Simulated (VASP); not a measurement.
A 63-atom supercell of SiC (zinc blende) holds Mo on the Si site with a neighbouring C vacancy in charge state -1. It is relaxed twice with PBE, and HSE06 energies are then computed at these fixed geometries, with the total moment held at 1 and at 3 μB. The numbers are results of HSE06 screened hybrid, VASP's PBE PAW potentials (set 64) (plane waves; VASP), not measurements. Run with PREC = Normal, LREAL = Auto, ISYM = 0, NELECT = 255.0, EDIFF = 1E-5, 400 eV cut-off, 1×1×1 Γ-centred mesh, Gaussian smearing of 0.050 eV, potentials Si C Mo.

The cell is charged, with a uniform compensating background. The supercell is sampled at Γ alone, which is coarse: total energies, pressure and levels can be off, energies of defects by several tenths of an eV.

Question: Which spin state lies lower, and by how much?

Answer: The state with 1 μB lies lower, by 0.16 eV in this cell at Γ alone. A denser mesh or larger cell could change so small a difference.

The cell is a supercell with a defect, built from SiC (zinc blende). The cell's shape and the atoms' positions come from PBE relaxations.
